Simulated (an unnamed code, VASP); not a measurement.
## GaAs: VASP beside the unnamed code

Wanted: the spread between two codes on one cell, functional and k mesh. The structure shown is the end of the unnamed-code relaxation below.

Method: plane waves, with VASP 6.6.1 beside it; PBEsol, in the unnamed code.

### 1. The starting structure

The structure is tetragonal, space group I4/mmm (No. 139). Conventional cell: a = 3.675 Å, b = 3.675 Å, c = 5.389 Å, α = 90.00°, β = 90.00°, γ = 90.00°. Nearest to As lie 6 Ga at 2.60 to 2.69 Å. Ga has 6 As at 2.60 to 2.69 Å nearest. Farther neighbours are not listed.

Structure file:

```cif
data_structure
_symmetry_space_group_name_H-M 'P 1'
_symmetry_Int_Tables_number 1
_cell_length_a 3.6751
_cell_length_b 3.6751
_cell_length_c 5.3892
_cell_angle_alpha 90.000
_cell_angle_beta 90.000
_cell_angle_gamma 90.000
_cell_volume 72.79
loop_
_atom_site_label
_atom_site_type_symbol
_atom_site_fract_x
_atom_site_fract_y
_atom_site_fract_z
_atom_site_occupancy
As1 As 0.00000 0.00000 0.50000 1
As2 As 0.50000 0.50000 0.00000 1
Ga3 Ga 0.00000 0.00000 0.00000 1
Ga4 Ga 0.50000 0.50000 0.50000 1
```

### 2. The unnamed code: relaxation, PBEsol

The unnamed code runs on its PAW soft_1 files.

This run makes the geometry at which the two programs are then compared.

input.yaml reads:

```yaml
crystal:
  lattice:
    - [3.6750686, 0.0, 0.0]
    - [0.0, 3.6750686, 0.0]
    - [0.0, 0.0, 5.3670408]
  atoms:
    - { symbol: As, position: [0.0, 0.0, 0.5] }
    - { symbol: As, position: [0.5, 0.5, 0.0] }
    - { symbol: Ga, position: [0.0, 0.0, 0.0] }
    - { symbol: Ga, position: [0.5, 0.5, 0.5] }
kpoints:
  mp_grid: { grid: [12, 12, 8] }
scf:
  occupations: { method: fermi_dirac, width: 0.05 }
hamiltonian:
  xc: pbesol
  pseudopotentials: { kind: paw, paw: { folder: soft_1 }, xc_functional: pbe }
basis:
  ecutwfc: 600
output:
  forces: true
  stress: true
relax:
  f_tol: 0.005
  max_steps: 70
  cell: { stress_tol: 0.02, p_target: 0, fix: [a, b, alpha, beta, gamma] }
```

Launch:

```sh
$ dft run input.yaml --threads 4 --pin off --max-ram 10240MiB --backend cpu --events-out ev --progress --plain --runs-dir out
```

Numbers of over 12 decimals in the logs are rounded to 6 here.

Output:

```text
Engine: dft, aarch64-unknown-linux-gnu
Pseudopotentials: kind: paw
Pseudopotential: As, paw, valence charge 15, recommended cutoff 420 eV (normal), soft_1/As.paw
Pseudopotential: Ga, paw, valence charge 13, recommended cutoff 420 eV (normal), soft_1/Ga.paw
Functional definition: PBEsol
  exchange = pbesol_x
  correlation = pbesol_c
Crystal: 4 atoms, lattice volume = 72.488 Å³
Basis set: ecut = 600 eV, 2421 PW (Γ), exchange–correlation on 60×60×90 points (8 copies of the dense FFT grid, shifted against one another)
Bands: 34, of which v1, the nominal top of the filled ones, is band 28 counted from 1 (27 counted from 0)
Symmetry: 32 space group operations
Space group: I4/mmm (ITA 139), of the structure as read, at distance tolerance 4.2e-5 Å
k-points: 140 of 1152
Non-local potential: As, projectors of the file, l = 0: 2, l = 1: 2, l = 2: 3, l = 3: 1
Non-local potential: Ga, projectors of the file, l = 0: 2, l = 1: 2, l = 2: 3, l = 3: 1
PAW form: soft (Blöchl's): semilocal exchange-correlation on the pseudo side does not see the compensation charge
PAW frozen core: As, regenerated for the run's functional, and the local potential with it (the file was generated under x = pbe(κ = 0.804, μ = 0.219515), c = pbe(β = 0.066725))
PAW frozen core: Ga, regenerated for the run's functional, and the local potential with it (the file was generated under x = pbe(κ = 0.804, μ = 0.219515), c = pbe(β = 0.066725))
PAW one-centre angular grid: As, 590 points (default); XC on 64 Gauss nodes
PAW one-centre angular grid: Ga, 590 points (default); XC on 64 Gauss nodes
Initial density: superposition of atomic densities (chi_scale 0.1, normalization cell, long waves kept (reshape's long-wave potential 0.00 eV rms))
Initial wavefunctions: pseudopotential atomic-orbital guess
Functional: x = pbesol(κ = 0.804, μ = 0.123457), c = pbesol(β = 0.046)
SCF iter   1: F=—  HF=-17112.751093 eV  |F-HF|=—  |Δ(HF+E_count)|=         —  Δρ=3.61e-2  dr2=3.83e-1  ethr=3.10e-3  ⟨swp⟩=5.5  Hψ=17017  notcnv=0  defer=2
preconditioner: auto → Kerker (q_TF=auto, 2.613 Å⁻¹)  [metal: Δε(μ)=0.019 eV  Ē_g=14.854 eV  σ=0.050 eV  W_gap=0.09  n_scr=20 (ndim 8)  ℏωp=26.2 eV  f_vac=0.000  D(μ)=2.20/eV (n_scr^D=16)]
SCF iter   2: F=—  HF=-17112.685137 eV  |F-HF|=—  |Δ(HF+E_count)|=   6.60e-2  Δρ=2.10e-2  dr2=1.38e-1  ethr=6.84e-4  ⟨swp⟩=2.0  Hψ=6516  notcnv=0  defer=141
SCF iter   3: F=—  HF=-17112.645110 eV  |F-HF|=—  |Δ(HF+E_count)|=   4.00e-2  Δρ=2.18e-3  dr2=3.15e-3  ethr=2.46e-4  ⟨swp⟩=3.0  Hψ=9194  notcnv=0  defer=141
SCF iter   4: F=—  HF=-17112.644211 eV  |F-HF|=—  |Δ(HF+E_count)|=   9.00e-4  Δρ=1.41e-3  dr2=9.66e-4  ethr=5.63e-6  ⟨swp⟩=2.0  Hψ=9228  notcnv=0  defer=141
SCF iter   5: F=—  HF=-17112.644956 eV  |F-HF|=—  |Δ(HF+E_count)|=   7.45e-4  Δρ=4.10e-4  dr2=1.26e-4  ethr=1.73e-6  ⟨swp⟩=2.4  Hψ=8680  notcnv=0  defer=141
SCF iter   6: F=—  HF=-17112.644890 eV  |F-HF|=—  |Δ(HF+E_count)|=   6.53e-5  Δρ=2.18e-4  dr2=3.40e-5  ethr=2.25e-7  ⟨swp⟩=2.0  Hψ=7152  notcnv=0  defer=141
SCF iter   7: F=—  HF=-17112.644892 eV  |F-HF|=—  |Δ(HF+E_count)|=   2.08e-6  Δρ=7.04e-5  dr2=4.19e-6  ethr=6.07e-8  ⟨swp⟩=2.0  Hψ=7122  notcnv=0  defer=141
SCF iter   8: F=—  HF=-17112.644893 eV  |F-HF|=—  |Δ(HF+E_count)|=   5.55e-7  Δρ=1.78e-5  dr2=2.84e-7  ethr=7.47e-9  ⟨swp⟩=2.5  Hψ=8156  notcnv=0  defer=141
SCF iter   9: F=-17112.644893 eV  HF=-17112.644893 eV  |F-HF|=4.90e-9  |Δ(HF+E_count)|=   6.02e-9  Δρ=3.76e-6  dr2=9.38e-9  ethr=1.79e-10  ⟨swp⟩=4.0  Hψ=16670  notcnv=0
SCF 1 converged in 9 iterations: F = -17112.644893 eV  dr2 = 9.38e-9
  greatest PAW one-centre occupation: 0.999 electrons in one spin orbital (limit 2), on the As atom at site 1 (counted from 0), in its partial waves of l = 2
relax step   1: F+E_penalty+E_count = -17112.64489285 eV  Δ(F+E_penalty+E_count) = +0.000e0 eV  max|allowed force component| = 1.726e-30 eV/Å  Δτ_max = 0.0000 Å  P = +2.722 GPa  Ω = 72.488 Å³  fix = [a, b, alpha, beta, gamma]  reactions: a +3.803, b +3.803 GPa  (9 SCF iters, dr2 threshold 1.00e-7 eV, accepted)
[...]
relax step   2: F+E_penalty+E_count = -17112.64536896 eV  Δ(F+E_penalty+E_count) = -4.761e-4 eV  max|allowed force component| = 6.779e-31 eV/Å  Δτ_max = 0.0000 Å  P = +2.469 GPa  Ω = 72.701 Å³  energy of the carried Pulay correction = -3.391e-6 eV  fix = [a, b, alpha, beta, gamma]  reactions: a +3.624, b +3.624 GPa  (4 SCF iters, dr2 threshold 4.00e-7 eV, accepted)
[...]
relax step   3: F+E_penalty+E_count = -17112.64541024 eV  Δ(F+E_penalty+E_count) = -4.128e-5 eV  max|allowed force component| = 8.998e-31 eV/Å  Δτ_max = 0.0000 Å  P = +2.369 GPa  Ω = 72.787 Å³  energy of the carried Pulay correction = -4.752e-6 eV  fix = [a, b, alpha, beta, gamma]  reactions: a +3.554, b +3.554 GPa  (4 SCF iters, dr2 threshold 6.46e-8 eV, accepted)
[...]
relax step   4: F+E_penalty+E_count = -17112.64541526 eV  Δ(F+E_penalty+E_count) = -5.019e-6 eV  max|allowed force component| = 8.875e-31 eV/Å  Δτ_max = 0.0000 Å  P = +2.369 GPa  Ω = 72.787 Å³  fix = [a, b, alpha, beta, gamma]  reactions: a +3.554, b +3.554 GPa  stress off target by 1.05e-3 GPa on what of the cell is left free  SCF on the basis re-selected at this cell (its energy is not comparable with the rows above)  (5 SCF iters)
basis re-selected at this cell: Δ(F+E_penalty+E_count) = -5.019e-6 eV, ΔP = -0.000 GPa vs the last step (what re-selecting the basis moved, of the pressure what is left beyond the Pulay correction that the steps carried, after the strain that the cell walked since its last selection, with what the two solves' SCF thresholds leave and, on support functions, any second-order correction that the steps lacked; it is no m [...]
SCF converged after 5 iterations
Free energy (F): -17112.645415 eV
Harris-Foulkes:  -17112.645415 eV  (|F-HF|=3.64e-12)
Internal energy: -17112.627345 eV  (E = F + TS)
E sigma→0 (E₀):  -17112.636380 eV
Entropy (-TS):   -0.018071 eV (-4.518 meV/atom)
Fermi energy:    10.775184 eV
--- Per-component energies (eV) ---
  E_band       = -485.933467
  E_kinetic    = 420.310975
  E_local      = -6061.216373  (includes V_loc(G=0)·N_el)
  E_nonlocal   = -970.379024
  E_hartree    = 3710.243822
  E_xc         = -267.537762
  E_vxc        = -261.956368  (∫ρ·V_xc dr)
  E_paw        = -7842.293165  (= ΣΔE_a)
  E_vpaw       = -1033.180435  (= ΣTr[D̂ρ^β])
  E_aug_tail   = -0.000001  (compensation charges beyond the density's cutoff)
  E_ewald      = -6105.414634
  E_core_change = 3.658819  (= ΣΔE_core)
  E_smearing   = -0.018071  (= −TS)
  E_closure    = -0.000000  (closes the sum)
  Σ components = -17112.645415   (vs F -17112.645415, Δ=0.00e0)
--- Forces (eV/Å), atoms counted from 1 ---
  atom   1  As     0.00000000    -0.00000000     0.00000000
  atom   2  As     0.00000000    -0.00000000     0.00000000
  atom   3  Ga     0.00000000     0.00000000     0.00000000
  atom   4  Ga     0.00000000     0.00000000     0.00000000
  max |Σ_I F_I| component: 1.58e-30 eV/Å
--- Stress (GPa, compression-positive) ---
        3.554294      -0.000000       0.000000
       -0.000000       3.554294       0.000000
        0.000000       0.000000      -0.001050
  P = ⅓ Tr σ = 2.3692 GPa (23.692 kbar)
--- Relaxed structure (3 steps of the walk, 3 accepted, 1 SCFs on fresh bases) ---
  F+E_penalty+E_count = -17112.64541526 eV   max|allowed force component| = 8.875e-31 eV/Å   (the final SCF, on the basis selected at the relaxed cell)
  cell:  # Å, volume = 72.7870 Å³
    - [3.6750686, 0, 0.0]
    - [0, 3.6750686, 0.0]
    - [0.0, 0.0, 5.389184]
  atoms:
    - { symbol: As, position: [0, 0, 0.5] }
    - { symbol: As, position: [0.5, 0.5, 0] }
    - { symbol: Ga, position: [0, 0, 0] }
    - { symbol: Ga, position: [0.5, 0.5, 0.5] }
```

Elapsed: 22 s, on 4 threads of Arm Neoverse V2, shared host; peak memory 0.72 GiB.

### 3. VASP: single point, PBEsol, pair 1

The same cell, functional, mesh and smearing now go to VASP, with its own data sets.

Lines of VASP's logs that name or quote its potential files are left out.

INCAR reads:

```
SYSTEM = GaAs
PREC = Accurate
ENCUT = 500
EDIFF = 1E-06
NELM = 120
ISMEAR = -1
SIGMA = 0.05
LREAL = .FALSE.
ALGO = Normal
GGA = PS
NBANDS = 24
LORBIT = 11
LWAVE = .FALSE.
LCHARG = .FALSE.
ISIF = 2
LASPH = .TRUE.
GGA_COMPAT = .FALSE.
KPAR = 2
```

POSCAR reads:

```
GaAs
1.0
    3.6750686000      0.0000000000      0.0000000000
    0.0000000000      3.6750686000      0.0000000000
    0.0000000000      0.0000000000      5.3891842651
As Ga
2 2
Direct
    0.0000000000      0.0000000000      0.5000000000
    0.5000000000      0.5000000000      0.0000000000
    0.0000000000      0.0000000000      0.0000000000
    0.5000000000      0.5000000000      0.5000000000
```

KPOINTS reads:

```
Automatic mesh
0
Gamma
12 12 8
0 0 0
```

PAW data sets: As and Ga_d (PBE family, release 64).

Launch:

```sh
$ mpirun -np 2 vasp_std
```

Output:

```text
[banner, memory and clock lines left out]
running    2 mpi-ranks, on    1 nodes
 distrk:  each k-point on    1 cores,    2 groups
 distr:  one band on    1 cores,    1 groups

 POSCAR found type information on POSCAR AsGa
 POSCAR found :  2 types and       4 ions
|                                                                             |
|               ----> ADVICE to this user running VASP <----                  |
|                                                                             |
|     You enforced a specific xc type in the INCAR file but a different       |
|     [... a line on the potential file left out ...]
|     I HOPE YOU KNOW WHAT YOU ARE DOING!                                     |
|                                                                             |

 LDA part: xc-table for (Slater+PW92), standard interpolation
 POSCAR, INCAR and KPOINTS ok, starting setup
 FFT: planning ... GRIDC
 FFT: planning ... GRID_SOFT
 FFT: planning ... GRID
 WAVECAR not read
 entering main loop
       N       E                     dE             d eps       ncg     rms          rms(c)
DAV:   1     0.222433966818E+03    0.22243E+03   -0.17284E+04  7096   0.225E+03
DAV:   2     0.559856158336E+01   -0.21684E+03   -0.21105E+03  7336   0.448E+02
DAV:   3    -0.167389109617E+02   -0.22337E+02   -0.22006E+02  8320   0.114E+02
DAV:   4    -0.172828111657E+02   -0.54390E+00   -0.54294E+00  7904   0.193E+01
DAV:   5    -0.172932953816E+02   -0.10484E-01   -0.10480E-01  8264   0.255E+00    0.357E+00
DAV:   6    -0.171007671950E+02    0.19253E+00   -0.46927E-01  9712   0.121E+01    0.200E+00
DAV:   7    -0.170844150009E+02    0.16352E-01   -0.77122E-02  9376   0.229E+00    0.698E-01
DAV:   8    -0.170821015444E+02    0.23135E-02   -0.11555E-02  8808   0.146E+00    0.949E-02
DAV:   9    -0.170820163134E+02    0.85231E-04   -0.13674E-03  8896   0.597E-01    0.596E-02
DAV:  10    -0.170820129752E+02    0.33383E-05   -0.10134E-04  8464   0.876E-02    0.331E-02
DAV:  11    -0.170820106824E+02    0.22928E-05   -0.41752E-05  9504   0.881E-02    0.526E-03
DAV:  12    -0.170820099069E+02    0.77551E-06   -0.63900E-06  7888   0.293E-02
   1 F= -.17082010E+02 E0= -.17073019E+02  d E =-.179824E-01
```

OUTCAR, selected parts (step 3):

```text
ion  position               nearest neighbor table
   1  0.000  0.000  0.500-   4 2.60   4 2.60   4 2.60   4 2.60   3 2.69   3 2.69
   2  0.500  0.500  0.000-   3 2.60   3 2.60   3 2.60   3 2.60   4 2.69   4 2.69
   3  0.000  0.000  0.000-   2 2.60   2 2.60   2 2.60   2 2.60   1 2.69   1 2.69
   4  0.500  0.500  0.500-   1 2.60   1 2.60   1 2.60   1 2.60   2 2.69   2 2.69

  LATTYP: Found a simple tetragonal cell.
 ALAT       =     3.6750686000
 C/A-ratio  =     1.4664173249

 Subroutine GETGRP returns: Found 16 space group operations
 (whereof 16 operations were pure point group operations)

The static configuration has the point symmetry D_4h.

 Found    140 irreducible k-points:

   k-points           NKPTS =    140   k-points in BZ     NKDIM =    140   number of bands    NBANDS=     24

   dimension x,y,z NGX =    28 NGY =   28 NGZ =   40
   dimension x,y,z NGXF=    56 NGYF=   56 NGZF=   80

   ENCUT  =  500.0 eV  36.75 Ry    6.06 a.u.   6.70  6.70  9.83*2*pi/ulx,y,z

   NELECT =      36.0000    total number of electrons

 k-points in reciprocal lattice and weights: Automatic mesh
   0.00000000  0.00000000  0.00000000       0.001
   0.08333333  0.00000000  0.00000000       0.003
   0.16666667  0.00000000  0.00000000       0.003
   0.25000000  0.00000000  0.00000000       0.003
   0.33333333  0.00000000  0.00000000       0.003
   0.41666667  0.00000000  0.00000000       0.003
   0.50000000  0.00000000  0.00000000       0.002
   0.08333333  0.08333333  0.00000000       0.003
   0.16666667  0.08333333  0.00000000       0.007
[...]
0.50000000  0.41666667  0.50000000       0.003
   0.50000000  0.50000000  0.50000000       0.001

 average (electrostatic) potential at core
       1 -48.4366       2 -48.4366       3 -64.2432       4 -64.2432

 E-fermi :   5.8155

 k-point     1 :       0.0000    0.0000    0.0000
  band No.  band energies     occupation
    ...
     14       2.6108      2.00000
     15       3.2202      2.00000
     16       3.2202      2.00000
     17       5.7545      1.54402
     18       5.7545      1.54402
     19       6.2009      0.00090
     20       6.3886      0.00002
     21       9.3581      0.00000
     22      12.9554      0.00000
     23      12.9787      0.00000
    ...

 k-point     2 :       0.0833    0.0000    0.0000
  band No.  band energies     occupation
    ...
     14       1.6645      2.00000
     15       3.3057      2.00000
     16       4.0597      2.00000
     17       4.7064      2.00000
     18       5.8267      0.88871
     19       6.0401      0.02217
     20       7.3380      0.00000
     21       9.7059      0.00000
     22      12.6254      0.00000
     23      13.0778      0.00000
    ...

 k-point     3 :       0.1667    0.0000    0.0000
  band No.  band energies     occupation
    ...
     14       0.5097      2.00000
     15       3.4013      2.00000
     16       3.5594      2.00000
     17       4.9533      2.00000
     18       5.5771      1.98316
     19       6.0316      0.02620
     20       8.3598      0.00000
     21      10.6966      0.00000
     22      12.0796      0.00000
     23      12.2548      0.00000
    ...

  Total        1.7303447      1.7303447      0.0935053      0.0000000      0.0000000      0.0000000
  in kB       38.0880977     38.0880977      2.0582256      0.0000000      0.0000000      0.0000000
  external PRESSURE =      26.0781403 kB  Pullay stress =       0.0000000 kB

  energy-cutoff  :      500.00
  volume of cell :       72.79
      direct lattice vectors                 reciprocal lattice vectors
     3.675068600  0.000000000  0.000000000     0.272103764  0.000000000  0.000000000
     0.000000000  3.675068600  0.000000000     0.000000000  0.272103764  0.000000000
     0.000000000  0.000000000  5.389184265     0.000000000  0.000000000  0.185556840

 POSITION                                       TOTAL-FORCE (eV/Angst)
 -----------------------------------------------------------------------------------
      0.00000      0.00000      2.69459        -0.000000     -0.000000      0.000000
      1.83753      1.83753      0.00000        -0.000000     -0.000000      0.000000
      0.00000      0.00000      0.00000        -0.000000     -0.000000     -0.000000
      1.83753      1.83753      2.69459         0.000000      0.000000      0.000000
 -----------------------------------------------------------------------------------
    total drift:                                0.000000      0.000000      0.000000

  FREE ENERGIE OF THE ION-ELECTRON SYSTEM (eV)
  ---------------------------------------------------
  free  energy   TOTEN  =       -17.0820099069 eV

  energy  without entropy=      -17.0640275179  energy(sigma->0) =      -17.07301871

 total charge
# of ion       s       p       d       tot
------------------------------------------
    1        1.262   1.468   0.042   2.773
    2        1.262   1.468   0.042   2.773
    3        0.933   0.673   9.996  11.602
    4        0.933   0.673   9.996  11.602
--------------------------------------------------
tot          4.390   4.284  20.077  28.751

[... 3 further parts left out ...]
```

The run ends at a pressure of 2.61 GPa.

### 4. Comparison

Known differences besides the potentials themselves: the data sets hold 56 valence electrons in the unnamed code (on its PAW soft_1 files) and 36 in VASP; the cutoff is 600 eV in the unnamed code and 500 eV in VASP; the unnamed code makes its cores anew for this functional, VASP keeps those of its PBE data sets; the unnamed code's pressure holds a Pulay correction, VASP's none. Total energies have different zeros and are not compared.

Both answers:

| quantity | unnamed code | VASP | difference |
| --- | --- | --- | --- |
| pressure (GPa) | 2.37 | 2.61 | -0.24 |

### 5. The unnamed code: relaxation, PBEsol

This run makes the geometry at which the two programs are then compared. The cell compared in this pair holds 73.64 Å³, against 72.79 Å³ for the pair before.

The structure compared here is the end of the unnamed-code relaxation.

input.yaml, as its differences from that of step 2:

```diff
@@ -2,5 +2,5 @@
   lattice:
-    - [3.6750686, 0.0, 0.0]
-    - [0.0, 3.6750686, 0.0]
-    - [0.0, 0.0, 5.3670408]
+    - [3.7125693, 0.0, 0.0]
+    - [0.0, 3.7125693, 0.0]
+    - [0.0, 0.0, 5.3352204]
   atoms:
```

Launch:

```sh
$ dft run input.yaml --threads 4 --pin off --max-ram 10240MiB --backend cpu --events-out ev --progress --plain --runs-dir out
```

Output:

```text
[...]
Crystal: 4 atoms, lattice volume = 73.536 Å³
Basis set: ecut = 600 eV, 2477 PW (Γ), exchange–correlation on 60×60×90 points (8 copies of the dense FFT grid, shifted against one another)
Bands: 34, of which v1, the nominal top of the filled ones, is band 28 counted from 1 (27 counted from 0)
Symmetry: 32 space group operations
[...]
k-points: 140 of 1152
[...]
P = ⅓ Tr σ = 1.2066 GPa (12.066 kbar)
--- Relaxed structure (3 steps of the walk, 3 accepted, 1 SCFs on fresh bases) ---
[...]
cell:  # Å, volume = 73.6405 Å³
    - [3.7125693, 0, 0.0]
    - [0, 3.7125693, 0.0]
    - [0.0, 0.0, 5.342782]
  atoms:
    - { symbol: As, position: [0, 0, 0.500000] }
    - { symbol: As, position: [0.500000, 0.500000, 0] }
    - { symbol: Ga, position: [0, 0, 0] }
    - { symbol: Ga, position: [0.500000, 0.500000, 0.500000] }
[key lines of the parts left out:]
SCF converged after 5 iterations
Free energy (F): -17112.670223 eV
Fermi energy:    10.587295 eV
```

The job ended after 21 s (4 threads of Arm Neoverse V2, shared host; peak memory 0.74 GiB).

(Continued in part 2 of 2.)

[Lines on the potential files, build, host, timing and source positions are cut from VASP's logs without a mark.]

[Logs are printed without paths, hosts, clocks, repeated set-up lines and the standing remarks that a program may print on its own settings, such as how far it seeks lower states.]

[Hosts, paths, dates, database ids (printed as entryN), source tags and the programs' standing remarks are cut or masked in the printed files.]

[VASP runs that did not converge can be left out without a line of their own.]
